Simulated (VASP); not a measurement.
Consider the following.

```
CELL_PARAMETERS angstrom
      0.00000     2.93801     2.93801
      2.93801     0.00000     2.93801
      2.93801     2.93801     0.00000
ATOMIC_POSITIONS crystal
  Eu 0.00000 0.00000 0.00000
  S  0.50000 0.50000 0.50000
```

Calculation: HSE06 screened hybrid, VASP's PBE PAW potentials (set 64) (plane waves; VASP). Numerical set-up: 520 eV cut-off, 6×6×6 Γ-centred mesh, Gaussian smearing of 0.050 eV, potentials Eu_2 S.

The 4f electrons are frozen in the core of the lanthanide potential, so 4f levels, which can set the real gap, and their magnetism are missing.

Problem. Give the stress tensor in GPa (positive for a compressed cell).

Solution. 
```
-1.22   0.00   0.00
 0.00  -1.22   0.00
 0.00   0.00  -1.22
```
The pressure is its mean diagonal, -1.22 GPa.

The compound is EuS in the rock salt structure. It was relaxed first. The cell's shape comes from a PBE relaxation.
